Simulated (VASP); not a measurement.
These are PBE GGA, VASP's PBE PAW potentials (set 64) (plane waves; VASP) values and carry that method's errors.

The input files of a VASP run:

INCAR:
```
# general
SYSTEM =KBr
PREC   =Accurate
ENCUT  =400   # plane-wave cut-off (eV)
LREAL  =.FALSE.   # projection in real space or not
LASPH  =.TRUE.   # aspherical one-centre terms

# electronic loop
EDIFF  =1E-6   # SCF stop (eV)
NELM   =100   # most electronic steps
ALGO   =Normal   # blocked Davidson
LMAXMIX=4   # l cut-off of mixed one-centre charges

# smearing
ISMEAR =0   # Gaussian
SIGMA  =0.05

# functional
GGA    =PE   # PBE

# ions
ISIF   =2   # forces and stress, cell fixed

# output
LWAVE  =.FALSE.
LCHARG =.FALSE.
```

KPOINTS:
```
Automatic mesh
0
Gamma
6 6 6
0 0 0
```

POSCAR:
```
KBr
6.7320
  0.0000000000   0.5000000000   0.5000000000
  0.5000000000   0.0000000000   0.5000000000
  0.5000000000   0.5000000000   0.0000000000
K Br
1 1
direct
  0.0000000000   0.0000000000   0.0000000000
  0.5000000000   0.5000000000   0.5000000000
```

POTCAR, in this order: K_sv Br (PBE.64 set). Program: vasp_std.

The resulting files:

### OUTCAR
```
 ion  position               nearest neighbor table
   1  0.000  0.000  0.000-
   2  0.500  0.500  0.500-
  LATTYP: Found a face centered cubic cell.
 ALAT       =     6.7320000000
 Subroutine PRICEL returns:
 Original cell was already a primitive cell.
 Subroutine GETGRP returns: Found 48 space group operations
The static configuration has the point symmetry O_h .
The dynamic configuration has the point symmetry O_h .
 Subroutine INISYM returns: Found 48 space group operations
 Subroutine IBZKPT returns following result:
 Found     16 irreducible k-points:

 Following reciprocal coordinates:
            Coordinates               Weight
  0.000000  0.000000  0.000000      1.000000
  0.166667  0.000000  0.000000      8.000000
  0.333333  0.000000  0.000000      8.000000
  0.500000  0.000000  0.000000      4.000000
  0.166667  0.166667  0.000000      6.000000
  0.333333  0.166667  0.000000     24.000000
  0.500000  0.166667  0.000000     24.000000
 -0.333333  0.166667  0.000000     24.000000
 -0.166667  0.166667  0.000000     12.000000
  0.333333  0.333333  0.000000      6.000000
  0.500000  0.333333  0.000000     24.000000
 -0.333333  0.333333  0.000000     12.000000
  0.500000  0.500000  0.000000      3.000000
  0.500000  0.333333  0.166667     24.000000
 -0.333333  0.333333  0.166667     24.000000
 -0.333333  0.500000  0.166667     12.000000
   k-points           NKPTS =     16   k-points in BZ     NKDIM =     16   number of bands    NBANDS=     12
   number of dos      NEDOS =    301   number of ions     NIONS =      2
   total plane-waves  NPLWV =  32768
   dimension x,y,z NGX =    32 NGY =   32 NGZ =   32
   dimension x,y,z NGXF=    64 NGYF=   64 NGZF=   64
   ions per type =               1   1
   PREC   = accura    normal or accurate (medium, high low for compatibility)
   ISTART =      0    job   : 0-new  1-cont  2-samecut
   ICHARG =      2    charge: 1-file 2-atom 10-const
   ISPIN  =      1    spin polarized calculation?
   LNONCOLLINEAR =      F non collinear calculations
   LSORBIT =      F    spin-orbit coupling
   INIWAV =      1    electr: 0-lowe 1-rand  2-diag
   ENCUT  =  400.0 eV  29.40 Ry    5.42 a.u.   7.76  7.76  7.76*2*pi/ulx,y,z
   NELM   =    100;   NELMIN=  2; NELMDL= -5     # of ELM steps
   EDIFF  = 0.1E-05   stopping-criterion for ELM
   LREAL  =      F    real-space projection
   NLSPLINE    = F    spline interpolate recip. space projectors
   LMAXMIX     =    4 max onsite mixed and CHGCAR
   VOSKOWN=      0    Vosko Wilk Nusair interpolation
   EDIFFG = 0.1E-04   stopping-criterion for IOM
   NSW    =      0    number of steps for IOM
   NBLOCK =      1;   KBLOCK =      1    inner block; outer block
   IBRION =     -1    ionic relax: 0-MD 1-quasi-New 2-CG
   NFREE  =      0    steps in history (QN), initial steepest desc. (CG)
   ISIF   =      2    stress and relaxation
   ISYM   =      2    0-nonsym 1-usesym 2-fastsym
   TEIN   =    0.0    initial temperature
   TEBEG  =    0.0;   TEEND  =   0.0 temperature during run
   SMASS  =  -3.00    Nose mass-parameter (am)
   PSTRESS=    0.0 pullay stress
   NELECT =      16.0000    total number of electrons
   EFERMI =   0.00;   METHOD = LEGACY
   ISMEAR =     0;   SIGMA  =   0.05  broadening in eV -4-tet -1-fermi 0-gaus
   IALGO  =     38    algorithm
   LDIAG  =      T    sub-space diagonalisation (order eigenvalues)
   IMIX   =      4    mixing-type and parameters
     AMIX     =   0.40;   BMIX     =  1.00
     AMIX_MAG =   1.60;   BMIX_MAG =  1.00
     AMIN     =   0.10
   GGA     = PE    functional components
   VOSKOWN =     0    Vosko Wilk Nusair interpolation
   LHFCALC =     F    Hartree Fock is set to
...
```

**OSZICAR**
```
       N       E                     dE             d eps       ncg     rms          rms(c)
DAV:   1     0.936782864397E+02    0.93678E+02   -0.61008E+03   384   0.945E+02
DAV:   2    -0.577352711357E+00   -0.94256E+02   -0.87629E+02   500   0.235E+02
DAV:   3    -0.622883837989E+01   -0.56515E+01   -0.56139E+01   476   0.558E+01
DAV:   4    -0.640962290503E+01   -0.18078E+00   -0.18061E+00   676   0.923E+00
DAV:   5    -0.641076264583E+01   -0.11397E-02   -0.11397E-02   472   0.753E-01    0.285E+00
DAV:   6    -0.622525389367E+01    0.18551E+00   -0.29736E-01   472   0.278E+00    0.207E+00
DAV:   7    -0.621173655159E+01    0.13517E-01   -0.14080E-01   468   0.213E+00    0.995E-01
DAV:   8    -0.622186914820E+01   -0.10133E-01   -0.16965E-02   536   0.103E+00    0.128E-01
DAV:   9    -0.622255962336E+01   -0.69048E-03   -0.83230E-04   500   0.191E-01    0.830E-02
DAV:  10    -0.622302963277E+01   -0.47001E-03   -0.53949E-04   444   0.165E-01    0.158E-02
DAV:  11    -0.622303485388E+01   -0.52211E-05   -0.20317E-05   532   0.284E-02    0.468E-03
DAV:  12    -0.622303873940E+01   -0.38855E-05   -0.38614E-06   456   0.166E-02    0.468E-03
DAV:  13    -0.622303877366E+01   -0.34262E-07   -0.52662E-07   364   0.439E-03
   1 F= -.62230388E+01 E0= -.62230388E+01  d E =-.510641E-11
```

**OUTCAR**
```
------------------------ aborting loop because EDIFF is reached ----------------------------------------
  FORCE on cell =-STRESS in cart. coord.  units (eV):
  Direction    XX          YY          ZZ          XY          YZ          ZX
  --------------------------------------------------------------------------------------
  Total       -0.0682726     -0.0682726     -0.0682726     -0.0000000      0.0000000      0.0000000
  in kB       -1.4341165     -1.4341165     -1.4341165     -0.0000000      0.0000000      0.0000000
  external PRESSURE =      -1.4341165 kB  Pullay stress =       0.0000000 kB
  volume of cell :       76.27
      direct lattice vectors                 reciprocal lattice vectors
     0.000000000  3.366000000  3.366000000    -0.148544266  0.148544266  0.148544266
     3.366000000  0.000000000  3.366000000     0.148544266 -0.148544266  0.148544266
     3.366000000  3.366000000  0.000000000     0.148544266  0.148544266 -0.148544266
  FREE ENERGIE OF THE ION-ELECTRON SYSTEM (eV)
  ---------------------------------------------------
  free  energy   TOTEN  =        -6.2230387737 eV

  energy  without entropy=       -6.2230387737  energy(sigma->0) =       -6.22303877
```
(Selected blocks of OUTCAR.)

The compound is KBr in the rock salt structure. The cell was not relaxed at this level.
